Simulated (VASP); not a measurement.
# K4P10O27 in VASP: electric field gradients with PBEsol

Aim: the electric field gradients of K4P10O27 with PBEsol.

Everything below comes from runs of VASP 6.6.1. Logs are shortened: lines on timing, memory, paths and dates and some standing lists are left out, and cuts for length are marked.

### Step 1. The cell of the first run

The cell holds a disordered packing, 41 atoms: a = 8.017 Å, b = 8.170 Å, c = 9.011 Å, α = 97.79°, β = 86.53°, γ = 89.61°.

### Step 2. Electric field gradients, PBEsol

File INCAR:

```
SYSTEM = K4P10O27
PREC = Accurate
ENCUT = 520
EDIFF = 1E-8
ISMEAR = 0
SIGMA = 0.01
LREAL = Auto
LASPH = .True.
NELM = 60
ALGO = Normal
ISIF = 2
LWAVE = .False.
LCHARG = .False.
GGA = PS
LEFG = .True.
ISYM = 0
NBANDS = 150
```

File KPOINTS:

```
Automatic mesh
0
Gamma
  2 2 2
  0 0 0
```

File POSCAR:

```
K4P10O27
1.0
    8.0124198800      0.0368889300      0.2583497300
    0.0368889300      8.1487124100     -0.5825496100
    0.2583497300     -0.5825496100      8.9888636500
P K O
10 4 27
Direct
    0.0510365200      0.9075630100      0.4465118400
    0.3669112800      0.2529451200      0.7031814900
    0.6707216400      0.7550336200      0.7393754300
    0.4854623400      0.5202013700      0.9177472300
    0.8179106800      0.7647808900      0.2303529700
    0.5377689300      0.6757877400      0.4260816300
    0.8829650500      0.0586946800      0.7538356100
    0.2830556700      0.0969148900      0.2445587500
    0.5765415600      0.9598135000      0.0569329800
    0.5571254300      0.3028767800      0.4236536200
   -0.0206181900      0.4207998500      0.5124324100
    0.0232893500      0.5081195000      0.8704579300
    0.8689884800      0.3095044500      0.0922876200
    0.2391243400      0.8037378900      0.7689521900
    0.8503942400      0.2404981200      0.7732264700
    0.6357225300      0.1265794500      1.0498575600
    0.7186018400      0.9558208200      0.7171114800
    0.6185806100      0.5203726100      0.0263014100
    0.4200487100      0.2084754300      0.3247636100
    0.9832196200     -0.0158784600      0.8615783300
    0.2434063400      0.3714057300      0.6555419900
    0.5696668100      0.8376617600      0.9114989000
    0.4194701600      0.7542090400      0.3417087700
    0.8412941600      0.6775539000      0.7180601100
    0.7272887700      0.6620366500      0.3502337200
    0.4923629600      0.4890611400      0.4403200900
    0.3871399100     -0.0388386000      0.1309664400
    0.5587102100      0.7662087500      0.5871310800
    0.0920840400      0.7399605100      0.4752573800
    0.5563297100      0.5886170900      0.7627406600
    0.1591565000      0.1922112400      0.1780566200
    0.6762352100      0.8646512800      0.1693930800
    0.2041561400     -0.0001779500      0.3712622800
    0.9346532900      0.6593854300      0.1285653200
    0.3163870800      0.5972465300      0.9604726000
    0.7289928300      0.2811939700      0.3568190500
    0.9065995900      0.9133199000      0.3286847800
    0.4580901900      0.3275548600      0.8479917400
    0.5339726400      0.2456778000      0.5784733200
    0.9885407500      0.0377305000      0.5780585200
    0.3261440700      0.0787331900      0.7123179700
```

Potentials or basis: VASP PAW PBE potentials, release 64 (P, K_sv, O).

Launch:

```console
$ cat potpaw_PBE.64/P/POTCAR potpaw_PBE.64/K_sv/POTCAR potpaw_PBE.64/O/POTCAR > POTCAR
$ mpirun -np 1 vasp_std > vasp.out
```

OUTCAR:

```text
SYSTEM = K4P10O27
   PREC = Accurate
   ENCUT = 520
   EDIFF = 1E-8
   ISMEAR = 0
   LREAL = Auto
   LASPH = .True.
   NELM = 60
   ISIF = 2
   GGA = PS
   ISYM = 0

 ion  position               nearest neighbor table
   1  0.051  0.908  0.447-  29 1.47  40 1.54  33 1.61  37 1.62   5 2.92
   2  0.367  0.253  0.703-  41 1.47  21 1.50  38 1.59  39 1.69   4 2.92  10 2.94
   3  0.671  0.755  0.739-  24 1.49  30 1.67  28 1.70  17 1.72  22 1.75
   4  0.485  0.520  0.918-  18 1.49  35 1.50  38 1.64  30 1.65   2 2.92
   5  0.818  0.765  0.230-  34 1.46  32 1.56  25 1.60  37 1.60   1 2.92   6 2.93
   6  0.538  0.676  0.426-  23 1.45  28 1.56  26 1.59  25 1.62   5 2.93
   7  0.883  0.059  0.754-  20 1.49  15 1.49  17 1.60  40 1.74
   8  0.283  0.097  0.245-  31 1.46  19 1.58  33 1.58  27 1.60   9 2.94
   9  0.577  0.960  0.057-  16 1.45  22 1.54  32 1.60  27 1.62   8 2.94
  10  0.557  0.303  0.424-  36 1.47  39 1.53  26 1.59  19 1.59   2 2.94
  11  0.979  0.421  0.512-  21 2.60  36 2.69  24 2.78  29 2.82  12 3.25
  12  0.023  0.508  0.870-  34 2.54  24 2.58  35 2.61  21 2.66  15 2.67  13 2.96  14 3.18  11 3.25

  13  0.869  0.310  0.092-  16 2.42  36 2.61  31 2.70  18 2.78  15 2.87  34 2.89  12 2.96
  14  0.239  0.804  0.769-  41 2.47  20 2.55  35 2.67  12 3.18
  15  0.850  0.240  0.773-   7 1.49  12 2.67  13 2.87
  16  0.636  0.127  0.050-   9 1.45  13 2.42
  17  0.719  0.956  0.717-   7 1.60   3 1.72
  18  0.619  0.520  0.026-   4 1.49  13 2.78
  19  0.420  0.208  0.325-   8 1.58  10 1.59
  20  0.983  0.984  0.862-   7 1.49  14 2.55
  21  0.243  0.371  0.656-   2 1.50  11 2.60  12 2.66
  22  0.570  0.838  0.911-   9 1.54   3 1.75
  23  0.419  0.754  0.342-   6 1.45
  24  0.841  0.678  0.718-   3 1.49  12 2.58  11 2.78
  25  0.727  0.662  0.350-   5 1.60   6 1.62
  26  0.492  0.489  0.440-  10 1.59   6 1.59
  27  0.387  0.961  0.131-   8 1.60   9 1.62
  28  0.559  0.766  0.587-   6 1.56   3 1.70
  29  0.092  0.740  0.475-   1 1.47  11 2.82
  30  0.556  0.589  0.763-   4 1.65   3 1.67
  31  0.159  0.192  0.178-   8 1.46  13 2.70
  32  0.676  0.865  0.169-   5 1.56   9 1.60
  33  0.204  1.000  0.371-   8 1.58   1 1.61
  34  0.935  0.659  0.129-   5 1.46  12 2.54  13 2.89
  35  0.316  0.597  0.960-   4 1.50  12 2.61  14 2.67
  36  0.729  0.281  0.357-  10 1.47  13 2.61  11 2.69
  37  0.907  0.913  0.329-   5 1.60   1 1.62
  38  0.458  0.328  0.848-   2 1.59   4 1.64
  39  0.534  0.246  0.578-  10 1.53   2 1.69
  40  0.989  0.038  0.578-   1 1.54   7 1.74
  41  0.326  0.079  0.712-   2 1.47  14 2.47

IMPORTANT INFORMATION: All symmetrisations will be switched off!
NOSYMM: (Re-)initialisation of all symmetry stuff for point group C_1.

----------------------------------------------------------------------------------------

                                     Primitive cell

  volume of cell :     583.6047

  direct lattice vectors                    reciprocal lattice vectors
     8.012419880  0.036888930  0.258349730     0.124927542 -0.000826058 -0.003644089
     0.036888930  8.148712410 -0.582549610    -0.000826058  0.123295452  0.008014264
     0.258349730 -0.582549610  8.988863650    -0.003644089  0.008014264  0.111872890

  length of vectors
     8.016668741  8.169592327  9.011424879     0.124983409  0.123558404  0.112218766

  position of ions in fractional coordinates (direct lattice)
     0.051036520  0.907563010  0.446511840
     0.366911280  0.252945120  0.703181490
     0.670721640  0.755033620  0.739375430
     0.485462340  0.520201370  0.917747230
     0.817910680  0.764780890  0.230352970
     0.537768930  0.675787740  0.426081630
[... 33 lines left out ...]
     0.988540750  0.037730500  0.578058520
     0.326144070  0.078733190  0.712317970

  ion indices of the primitive-cell ions
   primitive index   ion index
                 1           1
                 2           2
                 3           3
                 4           4
                 5           5
                 6           6
[... 33 lines left out ...]
                40          40
                41          41

----------------------------------------------------------------------------------------

 KPOINTS: Automatic mesh

Automatic generation of k-mesh.
 Grid dimensions read from file:
 generate k-points for:    2    2    2

 Generating k-lattice:
[... 47 lines left out ...]
   EDIFFG = 0.1E-06   stopping-criterion for IOM
   NSW    =      0    number of steps for IOM
   IBRION =     -1    ionic relax: 0-MD 1-quasi-New 2-CG
   NFREE  =      0    steps in history (QN), initial steepest desc. (CG)
   ISIF   =      2    stress and relaxation
   ISYM   =      0    0-nonsym 1-usesym 2-fastsym
   POTIM  = 0.5000    time-step for ionic-motion
   TEBEG  =    0.0;   TEEND  =   0.0 temperature during run
   PSTRESS=    0.0 pullay stress
   NELECT =     248.0000    total number of electrons
   NUPDOWN=      -1.0000    fix difference up-down
   EMIN   =  10.00;   EMAX   =-10.00  energy-range for DOS
   EFERMI =   0.00;   METHOD = LEGACY
   ISMEAR =     0;   SIGMA  =   0.01  broadening in eV -4-tet -1-fermi 0-gaus
   EFERMI_NEDOS =   21; number of points for ismear=-14 and -15
   IALGO  =     38    algorithm
   IMIX   =      4    mixing-type and parameters
     AMIX     =   0.40;   BMIX     =  1.00
     AMIX_MAG =   1.60;   BMIX_MAG =  1.00
  volume/ion in A,a.u.               =      14.23        96.06
  Fermi-wavevector in a.u.,A,eV,Ry     =   1.230795  2.325866 20.610879  1.514857
  Thomas-Fermi vector in A             =   2.365630
   LORBIT       =      0    0 simple, 1 ext, 2 COOP (PROOUT), +10 PAW based schemes
   GGA     = PS    functional components
   LHFCALC =     F    Hartree Fock is set to
   AEXX    =    0.0000 exact exchange contribution
   IVDW    =     0    specifies the selected vdW correction
   LEPSILON=     F    determine dielectric tensor
   LRPA    =     F    only Hartree local field effects (RPA)
 non-spin polarized calculation
 Gauss-broadening in eV      SIGMA  =   0.01
  energy-cutoff  :      520.00
  volume of cell :      583.60
 maximum number of plane-waves:     15744
 NGX is ok and might be reduce to    60
   NGX = 29   NGY = 31   NGZ = 33

 number of electron     247.9999984 magnetization

 Free energy of the ion-electron system (eV)
  ---------------------------------------------------
  ext. energy  EPLUGINS =         0.00000000
  ---------------------------------------------------
  free energy    TOTEN  =      -287.96413414 eV

  energy without entropy =     -287.96413414  energy(sigma->0) =     -287.96413414

 E-fermi :   1.1474     XC(G=0):  -9.0042

 val. band max:        1.0957383534   @ k =   0.0000   0.5000  -0.0000
 cond. band min:       4.6141321339   @ k =   0.0000   0.0000   0.0000
 fundamental gap:      3.5183937805
 Fermi energy:         1.1474241382

 k-point     1 :       0.0000    0.0000    0.0000
  band No.  band energies     occupation
      1     -26.9465      2.00000
      2     -26.5090      2.00000
      3     -26.3035      2.00000
      4     -26.2468      2.00000
      5     -22.5361      2.00000
      6     -21.9737      2.00000
[... 1101 lines left out ...]
    135       7.7183      0.00000
    136       7.7906      0.00000
 [bands above 136 left out]

------------------------ aborting loop because EDIFF is reached ----------------------------------------

  FORCE on cell =-STRESS in cart. coord.  units (eV):
  Direction    XX          YY          ZZ          XY          YZ          ZX
  --------------------------------------------------------------------------------------
  -------------------------------------------------------------------------------------
  Total       -0.5482997     -0.5460250     -0.0807053     -0.1129503     -0.2947748      0.1570977
  in kB       -1.5052540     -1.4990094     -0.2215613     -0.3100839     -0.8092490      0.4312824
  external PRESSURE =      -1.0752749 kB  Pullay stress =       0.0000000 kB

 VOLUME and BASIS-vectors are now :
 -----------------------------------------------------------------------------
  energy-cutoff  :      520.00
  volume of cell :      583.60
      direct lattice vectors                 reciprocal lattice vectors
     8.012419880  0.036888930  0.258349730     0.124927542 -0.000826058 -0.003644089
     0.036888930  8.148712410 -0.582549610    -0.000826058  0.123295452  0.008014264
     0.258349730 -0.582549610  8.988863650    -0.003644089  0.008014264  0.111872890

 POSITION                                       TOTAL-FORCE (eV/Angst)
 -----------------------------------------------------------------------------------
      0.55776      7.13724      3.49812         0.049039      0.074838     -0.029055
      3.13084      1.66507      6.26824         0.077514     -0.061793      0.003845
      5.59297      5.74657      6.37958        -0.099416      0.069426     -0.002204
      4.14602      3.72225      8.07188         0.017102     -0.045977     -0.016789
      6.64117      6.12796      1.83640        -0.043739      0.028522     -0.033107
      4.44384      5.27842      3.57524        -0.016269     -0.028090      0.040558
[... 33 lines left out ...]
      8.07134      0.00717      5.42950        -0.021594     -0.032077      0.060749
      2.80013      0.23864      6.44132         0.003598     -0.007238      0.001461
 -----------------------------------------------------------------------------------
    total drift:                               -0.007773      0.006812      0.027894

  FREE ENERGIE OF THE ION-ELECTRON SYSTEM (eV)
  ---------------------------------------------------
  free  energy   TOTEN  =      -287.9641341379 eV

  energy  without entropy=     -287.9641341379  energy(sigma->0) =     -287.96413414

 Electric field gradients (V/A^2)
---------------------------------------------------------------------
 ion       V_xx      V_yy      V_zz      V_xy      V_xz      V_yz
---------------------------------------------------------------------
   1      45.162   -62.523    17.361    36.818     5.326     1.960
   2      35.976   -85.927    49.951    13.753   -41.154    24.982
   3     -48.938    -0.781    49.719    13.427     6.267     8.382
   4     -74.039    54.391    19.648    37.810   -37.267    -3.354
   5      -6.798     8.294    -1.496    35.518    38.125   -36.540
   6      -1.384    19.559   -18.175    34.305   -53.944    27.521
[... 33 lines left out ...]
  40     -48.476   -24.056    72.533   -25.291   -75.207    55.745
  41     -37.673    67.516   -29.843    23.028    -6.931   -10.159
---------------------------------------------------------------------

 Electric field gradients after diagonalization (V/A^2)
 (convention: |V_zz| > |V_xx| > |V_yy|)
----------------------------------------------------------------------
 ion       V_xx      V_yy      V_zz     asymmetry (V_yy - V_xx)/ V_zz
----------------------------------------------------------------------
   1      57.350    16.559   -73.908       0.552
   2      85.347     8.612   -93.959       0.817
   3      51.782     0.802   -52.584       0.969
   4      68.825    26.334   -95.159       0.447
   5      40.514    33.389   -73.902       0.096
   6      49.659    33.067   -82.727       0.201
[... 33 lines left out ...]
  40     -84.535   -47.946   132.481       0.276
  41     -44.167   -29.420    73.588       0.200
----------------------------------------------------------------------

           NMR quadrupolar parameters

 Cq : quadrupolar parameter    Cq=e*Q*V_zz/h
 eta: asymmetry parameters     (V_yy - V_xx)/ V_zz
 Q  : nuclear electric quadrupole moment in mb (millibarn)
----------------------------------------------------------------------
 ion       Cq(MHz)       eta       Q (mb)
----------------------------------------------------------------------
   1      -0.179       0.552       1.000
   2      -0.227       0.817       1.000
   3      -0.127       0.969       1.000
   4      -0.230       0.447       1.000
   5      -0.179       0.096       1.000
   6      -0.200       0.201       1.000
[... 33 lines left out ...]
  40       0.320       0.276       1.000
  41       0.178       0.200       1.000
----------------------------------------------------------------------
```

Run time: 34 min. Hardware: 1 thread of AMD EPYC 7R43 (Zen 3), shared host; peak memory 0.78 GiB.

What came out:

```
Free energy                             : -287.9641 eV
Pressure                                : -0.1 GPa
Largest force                           : 0.121 eV/Å
Band gap on the k mesh                  : 3.52 eV (least direct gap 3.52 eV)
Largest electric field gradient by atom : P -73.9, -94.0, -52.6, -95.2, -82.7, -100.7, -72.9, -76.8, -79.6 (each value once); K +21.0, +45.9, -19.4, -31.9; O +80.3, +67.6, +141.7, +79.2, +157.6, +75.9, +77.8, +144.8, +68.9, -96.3, +131.5, +144.7, +144.6, +142.8, +75.3, +134.4, +75.1, +155.3, +155.1, +78.1, +77.2, +132.3, +125.3, +122.2, +132.5, +73.6 (each value once) V/Å²
```

Forces in eV/Å, atoms in the order of the input:
```
P    0.049  0.075 -0.029
P    0.078 -0.062  0.004
P   -0.099  0.069 -0.002
P    0.017 -0.046 -0.017
P   -0.044  0.029 -0.033
P   -0.016 -0.028  0.041
P   -0.004  0.056 -0.068
P    0.012 -0.002  0.053
P   -0.006 -0.058  0.038
P   -0.040  0.007 -0.040
K    0.001 -0.001 -0.005
K    0.003  0.001  0.004
K    0.025  0.021  0.003
K   -0.003 -0.016  0.002
O   -0.009  0.002 -0.012
O   -0.003  0.003 -0.001
O    0.022 -0.014  0.007
O    0.020  0.012  0.024
O    0.019 -0.034  0.048
O    0.013 -0.019  0.019
O    0.002  0.019 -0.012
O    0.028 -0.006 -0.021
O   -0.017  0.019 -0.017
O    0.066 -0.021 -0.007
O   -0.044  0.030  0.011
O    0.044 -0.002 -0.041
O    0.043  0.033  0.003
O    0.040 -0.038  0.005
O   -0.005 -0.034  0.010
O   -0.020 -0.027  0.020
O   -0.018  0.006 -0.016
O    0.023  0.003 -0.031
O   -0.060  0.021 -0.029
O    0.008 -0.001  0.001
O   -0.016  0.008  0.008
O    0.003 -0.004 -0.008
O    0.018 -0.039  0.018
O   -0.019  0.054 -0.022
O   -0.090  0.020  0.030
O   -0.022 -0.032  0.061
O    0.004 -0.007  0.001
```

Stress tensor (GPa, compression positive):
```
-0.15 -0.03  0.04
-0.03 -0.15 -0.08
 0.04 -0.08 -0.02
```

Electric field gradients, principal values (V/Å²):
| atom | least | middle | greatest (by size) |
| --- | --- | --- | --- |
| 1 P | 16.559 | 57.350 | -73.908 |
| 2 P | 8.612 | 85.347 | -93.959 |
| 3 P | 0.802 | 51.782 | -52.584 |
| 4 P | 26.334 | 68.825 | -95.159 |
| 5 P | 33.389 | 40.514 | -73.902 |
| 6 P | 33.067 | 49.659 | -82.727 |
| 7 P | 3.888 | 96.806 | -100.694 |
| 8 P | 27.397 | 45.539 | -72.936 |
| 9 P | 18.867 | 57.919 | -76.787 |
| 10 P | 27.263 | 52.301 | -79.563 |
| 11 K | -2.977 | -17.980 | 20.956 |
| 12 K | -19.411 | -26.478 | 45.889 |
| 13 K | 3.616 | 15.820 | -19.437 |
| 14 K | 7.611 | 24.256 | -31.867 |
| 15 O | -38.199 | -42.054 | 80.253 |
| 16 O | -30.996 | -36.568 | 67.565 |
| 17 O | -49.009 | -92.668 | 141.677 |
| 18 O | -33.369 | -45.829 | 79.198 |
| 19 O | -77.259 | -80.313 | 157.572 |
| 20 O | -20.582 | -55.285 | 75.867 |
| 21 O | -28.967 | -48.790 | 77.757 |
| 22 O | -46.928 | -97.876 | 144.804 |
| 23 O | -31.162 | -37.726 | 68.888 |
| 24 O | 5.094 | 91.205 | -96.298 |
| 25 O | -33.643 | -97.812 | 131.455 |
| 26 O | -56.540 | -88.171 | 144.711 |
| 27 O | -46.010 | -98.632 | 144.642 |
| 28 O | -38.745 | -104.102 | 142.847 |
| 29 O | -28.360 | -46.930 | 75.290 |
| 30 O | -32.341 | -102.023 | 134.364 |
| 31 O | -31.861 | -43.257 | 75.118 |
| 32 O | -65.692 | -89.576 | 155.269 |
| 33 O | -63.462 | -91.672 | 155.135 |
| 34 O | -27.038 | -48.062 | 75.101 |
| 35 O | -35.044 | -43.070 | 78.114 |
| 36 O | -33.306 | -43.856 | 77.161 |
| 37 O | -39.992 | -92.316 | 132.308 |
| 38 O | -37.335 | -87.995 | 125.330 |
| 39 O | -37.660 | -84.574 | 122.233 |
| 40 O | -47.946 | -84.535 | 132.481 |
| 41 O | -29.420 | -44.167 | 73.588 |

Caveat: without QUAD_EFG the Cq values of the log hold for a quadrupole moment of 1 mb, not for the nuclei; the PAW data sets were made with another functional, which shifts forces and pressure a little.
